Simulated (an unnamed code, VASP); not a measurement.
# Cross-check of W2C between VASP and the unnamed code, part 2 of 2

One calculation is typed for both programs; each brings its own data sets. How far apart do they land? The cell is taken from a series of runs on this material, whose earlier steps may have relaxed, scaled, displaced or heated it; both programs get it as it stands.

VASP 6.6.1 and the unnamed code.

So far: The starting structure; the unnamed code: zone-centre phonons, PBE.

### 3. VASP: zone-centre phonons, PBE

Level of this step: PBE; plane waves and PAW (C, W) (VASP).

The same cell, functional, mesh and smearing now go to VASP, with its own data sets.

Lines of VASP's logs that name or quote its potential files are left out.

INCAR reads:

```
SYSTEM = W2C
PREC = Accurate
ENCUT = 600
EDIFF = 1E-08
NELM = 120
ISMEAR = 1
SIGMA = 0.2
LREAL = .FALSE.
ALGO = Normal
GGA = PE
NBANDS = 14
LASPH = .TRUE.
LORBIT = 11
LWAVE = .FALSE.
LCHARG = .FALSE.
ISIF = 2
IBRION = 8
GGA_COMPAT = .FALSE.
NELMDL = -8
KPAR = 2
```

POSCAR reads:

```
W2C
1.0
    2.8164497571      0.0000000000      0.0000000000
   -1.4082248786      2.4391170382      0.0000000000
    0.0000000000      0.0000000000     28.6000000000
C W
1 2
Direct
    0.0000000000      0.0000000000      0.3496503497
    0.3333333333      0.6666666667      0.3972100659
    0.6666666667      0.3333333333      0.3020906335
```

KPOINTS reads:

```
Automatic mesh
0
Gamma
18 18 1
0 0 0
```

The projector-augmented-wave data sets are C and W (PBE family, release 64).

On the command line:

```
mpirun -np 2 vasp_std
```

Numbers of over 12 decimals in the logs are rounded to 6 here.

What it wrote:

```text
[banner, memory and clock lines left out]
running    2 mpi-ranks, on    1 nodes
 distrk:  each k-point on    1 cores,    2 groups
 distr:  one band on    1 cores,    1 groups

 POSCAR found type information on POSCAR C W
 POSCAR found :  2 types and       3 ions
 LDA part: xc-table for (Slater+PW92), standard interpolation
 POSCAR, INCAR and KPOINTS ok, starting setup
 FFT: planning ... GRIDC
 FFT: planning ... GRID_SOFT
 FFT: planning ... GRID
 WAVECAR not read
 entering main loop
       N       E                     dE             d eps       ncg     rms          rms(c)
DAV:   1     0.108647847128E+03    0.10865E+03   -0.56139E+03  1036   0.921E+02
DAV:   2    -0.231852888047E+02   -0.13183E+03   -0.12452E+03  1808   0.188E+02
DAV:   3    -0.362212357748E+02   -0.13036E+02   -0.12625E+02  1432   0.682E+01
DAV:   4    -0.366696058714E+02   -0.44837E+00   -0.44339E+00  1526   0.144E+01
DAV:   5    -0.366807153403E+02   -0.11109E-01   -0.11100E-01  1432   0.198E+00
DAV:   6    -0.366811982460E+02   -0.48291E-03   -0.48288E-03  1600   0.359E-01
DAV:   7    -0.366812085154E+02   -0.10269E-04   -0.10269E-04  1456   0.432E-02
DAV:   8    -0.366812091739E+02   -0.65853E-06   -0.65886E-06  1606   0.678E-03    0.377E+01
DAV:   9    -0.324330246073E+02    0.42482E+01   -0.18571E+01  1456   0.261E+01    0.134E+01
DAV:  10    -0.321465466246E+02    0.28648E+00   -0.17684E+00  1196   0.971E+00    0.707E+00
DAV:  11    -0.320953202851E+02    0.51226E-01   -0.23298E-01  1432   0.362E+00    0.906E-01
DAV:  12    -0.320875364643E+02    0.77838E-02   -0.33177E-02  1468   0.115E+00    0.303E-01
DAV:  13    -0.320864498393E+02    0.10866E-02   -0.49263E-03  1530   0.485E-01    0.104E-01
DAV:  14    -0.320863094106E+02    0.14043E-03   -0.24885E-04  1538   0.117E-01    0.589E-02
[...]
DAV:  21    -0.320866478045E+02   -0.13193E-04   -0.75608E-07  1342   0.259E-03    0.112E-03
DAV:  22    -0.320866538631E+02   -0.60587E-05   -0.17720E-07  1236   0.952E-04    0.621E-04
DAV:  23    -0.320866577416E+02   -0.38785E-05   -0.12236E-07  1204   0.864E-04    0.176E-04
DAV:  24    -0.320866593865E+02   -0.16448E-05   -0.50444E-08  1236   0.493E-04    0.615E-05
DAV:  25    -0.320866596009E+02   -0.21438E-06   -0.24566E-09  1154   0.163E-04    0.703E-05
DAV:  26    -0.320866597791E+02   -0.17819E-06   -0.40691E-09  1016   0.150E-04    0.306E-05
DAV:  27    -0.320866598019E+02   -0.22857E-07   -0.40229E-10   968   0.735E-05    0.126E-05
DAV:  28    -0.320866598066E+02   -0.46855E-08   -0.80211E-11   890   0.331E-05
   1 F= -.32086660E+02 E0= -.32085796E+02  d E =-.259008E-02
 Linear response reoptimize wavefunctions to high precision
DAV:   1    -0.320866598086E+02   -0.19893E-08   -0.43545E-11   956   0.215E-05
DAV:   2    -0.320866598086E+02    0.90949E-12    0.55431E-12   836   0.924E-06
 Linear response DOF=           4
 Linear response progress:
  Degree of freedom:   1/  4
       N       E                     dE             d eps       ncg     rms          rms(c)
RMM:   1    -0.120091597315E+00   -0.12009E+00    0.54434E-02  6217   0.202E+00
RMM:   2    -0.118026363312E+00    0.20652E-02   -0.40888E-03  4112   0.510E-01    0.260E-01
RMM:   3    -0.118299900170E+00   -0.27354E-03   -0.86972E-04  3992   0.183E-01    0.138E-01
RMM:   4    -0.119436475872E+00   -0.11366E-02   -0.78849E-04  3887   0.161E-01    0.242E-02
RMM:   5    -0.119277955746E+00    0.15852E-03   -0.37142E-05  4188   0.415E-02    0.229E-03
RMM:   6    -0.119303043733E+00   -0.25088E-04   -0.29383E-06  4502   0.858E-03    0.135E-03
RMM:   7    -0.119289060048E+00    0.13984E-04   -0.35660E-07  4298   0.297E-03    0.391E-04
RMM:   8    -0.119293855502E+00   -0.47955E-05   -0.31849E-07  4438   0.102E-03    0.144E-04
RMM:   9    -0.119292757365E+00    0.10981E-05   -0.16463E-07  4519   0.357E-04    0.124E-05
RMM:  10    -0.119292810543E+00   -0.53178E-07   -0.71592E-08  4837   0.922E-05    0.844E-06
RMM:  11    -0.119292760848E+00    0.49695E-07   -0.10326E-08  4505   0.305E-05    0.291E-06
RMM:  12    -0.119292800197E+00   -0.39350E-07   -0.48815E-09  4688   0.105E-05    0.804E-07
RMM:  13    -0.119292799035E+00    0.11624E-08    0.24752E-09  4033   0.392E-06    0.198E-07
 first order change of Fermi-energy   0.91571E-03
 force on displaced ion       1 direction 1 : -14.614   0.000   0.000
 Linear response progress:
  Degree of freedom:   2/  4
       N       E                     dE             d eps       ncg     rms          rms(c)
RMM:   1    -0.145211807740E+00   -0.14521E+00    0.18711E-01  2489   0.226E+00
RMM:   2    -0.148850880638E+00   -0.36391E-02   -0.50173E-03  1684   0.570E-01    0.634E-01
RMM:   3    -0.150104779333E+00   -0.12539E-02   -0.41013E-03  1712   0.351E-01    0.490E-01
RMM:   4    -0.152221109527E+00   -0.21163E-02   -0.60574E-03  1966   0.337E-01    0.290E-01
RMM:   5    -0.149382995983E+00    0.28381E-02   -0.21939E-03  1668   0.236E-01    0.273E-02
RMM:   6    -0.149156390807E+00    0.22661E-03   -0.95726E-05  1663   0.583E-02    0.115E-02
RMM:   7    -0.149123715461E+00    0.32675E-04   -0.52604E-06  1828   0.122E-02    0.315E-03
RMM:   8    -0.149113262967E+00    0.10452E-04   -0.49128E-07  1791   0.353E-03    0.737E-04
RMM:   9    -0.149109877244E+00    0.33857E-05   -0.95670E-08  1778   0.109E-03    0.240E-04
RMM:  10    -0.149111145459E+00   -0.12682E-05   -0.11716E-07  1735   0.550E-04    0.211E-04
RMM:  11    -0.149110762816E+00    0.38264E-06   -0.13274E-07  1835   0.469E-04    0.107E-04
RMM:  12    -0.149110823918E+00   -0.61102E-07   -0.67718E-08  1888   0.255E-04    0.387E-05
RMM:  13    -0.149110855354E+00   -0.31436E-07   -0.82668E-08  1940   0.155E-04    0.238E-05
RMM:  14    -0.149110877430E+00   -0.22077E-07   -0.62211E-09  1851   0.603E-05    0.101E-05
RMM:  15    -0.149110859826E+00    0.17604E-07   -0.13644E-08  1908   0.919E-05    0.829E-06
RMM:  16    -0.149110853339E+00    0.64866E-08    0.15170E-08  1817   0.219E-05    0.193E-06
 first order change of Fermi-energy  -0.18256E-02
 force on displaced ion       1 direction 3 :  -0.000   0.000 -23.895
 Linear response progress:
  Degree of freedom:   3/  4
       N       E                     dE             d eps       ncg     rms          rms(c)
RMM:   1    -0.110176407398E+00   -0.11018E+00   -0.98180E-02  8115   0.197E+00
RMM:   2    -0.107961395979E+00    0.22150E-02   -0.30828E-03  7074   0.361E-01    0.198E-01
RMM:   3    -0.106867809518E+00    0.10936E-02   -0.52064E-04  7339   0.132E-01    0.118E-01
RMM:   4    -0.106271865120E+00    0.59594E-03   -0.61813E-04  7268   0.150E-01    0.205E-02
RMM:   5    -0.106286074862E+00   -0.14210E-04   -0.11123E-05  8159   0.191E-02    0.292E-03
RMM:   6    -0.106286432086E+00   -0.35722E-06   -0.79321E-07  7931   0.408E-03    0.871E-04
RMM:   7    -0.106285664431E+00    0.76765E-06   -0.14929E-07  8350   0.140E-03    0.784E-04
RMM:   8    -0.106284287184E+00    0.13772E-05   -0.41354E-08  7947   0.777E-04    0.175E-04
RMM:   9    -0.106283643362E+00    0.64382E-06   -0.45374E-08  8454   0.278E-04    0.509E-05
RMM:  10    -0.106283648245E+00   -0.48836E-08   -0.10099E-07  8248   0.104E-04    0.124E-05
RMM:  11    -0.106283678223E+00   -0.29978E-07   -0.23734E-08  8668   0.310E-05    0.560E-06
RMM:  12    -0.106283703241E+00   -0.25018E-07    0.17980E-09  8037   0.132E-05    0.151E-06
RMM:  13    -0.106283705565E+00   -0.23246E-08   -0.68303E-10  8012   0.535E-06    0.528E-07
 first order change of Fermi-energy   0.39683E-03
 force on displaced ion       2 direction 1 :  -7.249   0.001   0.000
 Linear response progress:
  Degree of freedom:   4/  4
       N       E                     dE             d eps       ncg     rms          rms(c)
RMM:   1    -0.163224308534E+00   -0.16322E+00   -0.10201E-01  1852   0.193E+00
RMM:   2    -0.159420393852E+00    0.38039E-02   -0.39519E-03  1631   0.413E-01    0.528E-01
RMM:   3    -0.159154121499E+00    0.26627E-03   -0.73299E-04  1770   0.151E-01    0.308E-01
RMM:   4    -0.159264551342E+00   -0.11043E-03   -0.26862E-04  1642   0.113E-01    0.822E-02
RMM:   5    -0.159329586422E+00   -0.65035E-04   -0.23104E-04  1788   0.746E-02    0.548E-02
RMM:   6    -0.159203709863E+00    0.12588E-03   -0.66299E-05  1711   0.387E-02    0.962E-03
RMM:   7    -0.159171148780E+00    0.32561E-04   -0.47214E-06  1715   0.145E-02    0.196E-03
RMM:   8    -0.159170552031E+00    0.59675E-06   -0.27100E-07  1810   0.293E-03    0.823E-04
RMM:   9    -0.159170252089E+00    0.29994E-06   -0.18219E-08  1779   0.791E-04    0.352E-04
RMM:  10    -0.159169957133E+00    0.29496E-06   -0.59023E-09  1775   0.511E-04    0.116E-04
RMM:  11    -0.159169873987E+00    0.83145E-07    0.38423E-09  1872   0.166E-04    0.401E-05
RMM:  12    -0.159170346428E+00   -0.47244E-06    0.67929E-09  1825   0.128E-04    0.185E-05
RMM:  13    -0.159170507051E+00   -0.16062E-06   -0.52802E-09  1900   0.540E-05    0.185E-05
RMM:  14    -0.159170756578E+00   -0.24953E-06   -0.11024E-08  1893   0.681E-05    0.952E-06
RMM:  15    -0.159170866352E+00   -0.10977E-06    0.88694E-10  1894   0.372E-05    0.359E-06
RMM:  16    -0.159170877053E+00   -0.10701E-07    0.71265E-09  1872   0.151E-05    0.218E-06
RMM:  17    -0.159170869799E+00    0.72534E-08    0.57731E-09  1717   0.144E-05    0.119E-06
 first order change of Fermi-energy   0.36254E+00
 force on displaced ion       2 direction 3 :  -0.000   0.000 -16.607
 Linear response finished
```

From OUTCAR (step 3):

```text
ion  position               nearest neighbor table
   1  0.000  0.000  0.350-   2 2.12   3 2.12   3 2.12   2 2.12   3 2.12   2 2.12
   2  0.333  0.667  0.397-   1 2.12   1 2.12   1 2.12   3 3.17   3 3.17   3 3.17
   3  0.667  0.333  0.302-   1 2.12   1 2.12   1 2.12   2 3.17   2 3.17   2 3.17

  LATTYP: Found a hexagonal cell.
 ALAT       =     2.8164497571
 C/A-ratio  =    10.1546281548

 Subroutine GETGRP returns: Found 12 space group operations
 (whereof  6 operations were pure point group operations)

The static configuration has the point symmetry C_3v.
 The point group associated with its full space group is D_3d.

 Found     37 irreducible k-points:

   k-points           NKPTS =     37   k-points in BZ     NKDIM =     37   number of bands    NBANDS=     14

   dimension x,y,z NGX =    24 NGY =   24 NGZ =  240
   dimension x,y,z NGXF=    48 NGYF=   48 NGZF=  480

   ENCUT  =  600.0 eV  44.10 Ry    6.64 a.u.   5.63  5.63 57.12*2*pi/ulx,y,z

   NELECT =      16.0000    total number of electrons

 k-points in reciprocal lattice and weights: Automatic mesh
   0.00000000  0.00000000  0.00000000       0.003
   0.05555556  0.00000000  0.00000000       0.019
   0.11111111  0.00000000  0.00000000       0.019
   0.16666667  0.00000000  0.00000000       0.019
   0.22222222  0.00000000  0.00000000       0.019
   0.27777778  0.00000000  0.00000000       0.019
   0.33333333  0.00000000  0.00000000       0.019
   0.38888889  0.00000000  0.00000000       0.019
   0.44444444  0.00000000  0.00000000       0.019
[...]
0.33333333  0.27777778  0.00000000       0.037
   0.33333333  0.33333333  0.00000000       0.006

 average (electrostatic) potential at core
       1 -58.0106       2 -48.4572       3 -48.4572

  Total        2.7542184      2.7542184     -0.0136860     -0.0000000      0.0000000     -0.0000000
  in kB       22.4599239     22.4599239     -0.1116056     -0.0000000      0.0000000     -0.0000000
  external PRESSURE =      14.9360808 kB  Pullay stress =       0.0000000 kB

  energy-cutoff  :      600.00
  volume of cell :      196.47
      direct lattice vectors                 reciprocal lattice vectors
     2.816449757  0.000000000  0.000000000     0.355056928  0.204992213  0.000000000
    -1.408224879  2.439117038  0.000000000     0.000000000  0.409984426  0.000000000
     0.000000000  0.000000000 28.600000000     0.000000000  0.000000000  0.034965035

 POSITION                                       TOTAL-FORCE (eV/Angst)
 -----------------------------------------------------------------------------------
      0.00000      0.00000     10.00000        -0.000000      0.000000     -0.000000
     -0.00000      1.62608     11.36021         0.000000      0.000000      0.003717
      1.40822      0.81304      8.63979        -0.000000      0.000000     -0.003717
 -----------------------------------------------------------------------------------
    total drift:                                0.000000     -0.000000      0.000007

 Eigenvectors and eigenvalues of the dynamical matrix
 ----------------------------------------------------

   1 f  =   22.408006 THz   140.793654 2PiTHz  747.450626 cm-1    92.672025 meV
             X         Y         Z           dx          dy          dz
      0.000000  0.000000 10.000000     0.000000    0.000000    0.984045
     -0.000000  1.626078 11.360208    -0.000000   -0.000000   -0.125810
      1.408225  0.813039  8.639792    -0.000000   -0.000000   -0.125810

   2 f  =   17.523692 THz   110.104606 2PiTHz  584.527457 cm-1    72.472136 meV
             X         Y         Z           dx          dy          dz
      0.000000  0.000000 10.000000    -0.303867    0.935959    0.000000
     -0.000000  1.626078 11.360208     0.038843   -0.119642    0.000000
      1.408225  0.813039  8.639792     0.038843   -0.119642    0.000000

   3 f  =   17.523692 THz   110.104606 2PiTHz  584.527457 cm-1    72.472136 meV
             X         Y         Z           dx          dy          dz
      0.000000  0.000000 10.000000     0.935959    0.303867    0.000000
     -0.000000  1.626078 11.360208    -0.119642   -0.038843    0.000000
      1.408225  0.813039  8.639792    -0.119642   -0.038843    0.000000

   4 f  =    5.315828 THz    33.400333 2PiTHz  177.316941 cm-1    21.984489 meV
             X         Y         Z           dx          dy          dz
      0.000000  0.000000 10.000000    -0.000000   -0.000000    0.000000
     -0.000000  1.626078 11.360208     0.000000    0.000000   -0.707107
      1.408225  0.813039  8.639792    -0.000000   -0.000000    0.707107

   5 f  =    3.091106 THz    19.421989 2PiTHz  103.108185 cm-1    12.783780 meV
             X         Y         Z           dx          dy          dz
      0.000000  0.000000 10.000000     0.000000    0.000000    0.000000
     -0.000000  1.626078 11.360208     0.218343   -0.672552   -0.000000
      1.408225  0.813039  8.639792    -0.218343    0.672552    0.000000

   6 f  =    3.091106 THz    19.421989 2PiTHz  103.108185 cm-1    12.783780 meV
             X         Y         Z           dx          dy          dz
      0.000000  0.000000 10.000000     0.000000    0.000000   -0.000000
     -0.000000  1.626078 11.360208     0.672552    0.218343    0.000000
      1.408225  0.813039  8.639792    -0.672552   -0.218343   -0.000000

   7 f/i=    0.000689 THz     0.004328 2PiTHz    0.022974 cm-1     0.002848 meV
             X         Y         Z           dx          dy          dz
      0.000000  0.000000 10.000000    -0.141762    0.107467    0.000000
     -0.000000  1.626078 11.360208    -0.554505    0.420358    0.000000
      1.408225  0.813039  8.639792    -0.554505    0.420358    0.000000

   8 f/i=    0.000689 THz     0.004328 2PiTHz    0.022974 cm-1     0.002848 meV
             X         Y         Z           dx          dy          dz
      0.000000  0.000000 10.000000    -0.107467   -0.141762   -0.000000
     -0.000000  1.626078 11.360208    -0.420358   -0.554505   -0.000000
      1.408225  0.813039  8.639792    -0.420358   -0.554505   -0.000000

   9 f/i=    0.001545 THz     0.009709 2PiTHz    0.051542 cm-1     0.006390 meV
             X         Y         Z           dx          dy          dz
      0.000000  0.000000 10.000000     0.000000    0.000000   -0.177922
     -0.000000  1.626078 11.360208     0.000000    0.000000   -0.695825
      1.408225  0.813039  8.639792     0.000000    0.000000   -0.695825

 ELASTIC MODULI CONTR FROM IONIC RELAXATION (kBar)
 Direction    XX          YY          ZZ          XY          YZ          ZX
 --------------------------------------------------------------------------------
 XX        -288.8114   -108.4413   -356.8548      0.0000    106.4661     -0.0000
 YY        -108.4413   -288.8114   -356.8548      0.0000   -106.4661      0.0000
 ZZ        -356.8548   -356.8548   -641.1304      0.0000      0.0000      0.0000
 XY           0.0000      0.0000      0.0000    -90.1850      0.0000    115.2722
 YZ         106.4661   -106.4661      0.0000      0.0000   -125.6863      0.0000
 ZX          -0.0000      0.0000      0.0000    115.2722      0.0000   -147.3380
 --------------------------------------------------------------------------------
```

### 4. Comparison

Known differences besides the potentials themselves: the unnamed code cuts the interaction across the vacuum, VASP repeats the sheet without a dipole correction; the data sets hold 32 valence electrons in the unnamed code (on its PAW soft_1 files) and 16 in VASP; the cutoff is 420 eV in the unnamed code and 600 eV in VASP. Total energies have different zeros and are not compared.

The two programs side by side:

```tsv
quantity	unnamed code	VASP	difference
optical mode 1 to 2 (cm⁻¹)	101.4	103.1	-1.69 %
optical mode 3 (cm⁻¹)	175.3	177.3	-1.13 %
optical mode 4 to 5 (cm⁻¹)	573.6	584.5	-1.87 %
optical mode 6 (cm⁻¹)	732.0	747.5	-2.07 %
```

Modes are paired by rising frequency, not by their patterns, so a pair may set unlike modes beside each other; they are those without the splitting of longitudinal modes. Where the cell holds vacuum, a pressure given here is an average over it and none of the material.

### 5. Outcome

| Item | Value |
| --- | --- |
| r.m.s. difference of the optical zone-centre modes, each program's sorted by frequency (zone-centre phonons, PBE) | 9.0 cm⁻¹ |
| difference in optical mode 6 (zone-centre phonons, PBE) | -2.1 % |

What this shows: The r.m.s. difference of the optical zone-centre modes, each program's sorted by frequency is 9.0 cm⁻¹ (zone-centre phonons, PBE). The data sets hold unlike numbers of valence electrons (32 in the unnamed code and 16 in VASP), so part of the differences may come from the potentials. Among the rows given in per cent, the largest difference of the zone-centre phonons, PBE pair is in optical mode 6, -2.1 %. Such differences can come from data sets, numerical settings and the points named under the comparisons, not from the functional's error against experiment.

[Lines on the potential files, build, host, timing and source positions are cut from VASP's logs without a mark.]

[Logs are printed without paths, hosts, clocks, repeated set-up lines and the standing remarks that a program may print on its own settings, such as how far it seeks lower states.]

[Hosts, paths, dates, database ids (printed as entryN), source tags and the programs' standing remarks are cut or masked in the printed files.]

[VASP runs that did not converge can be left out without a line of their own.]
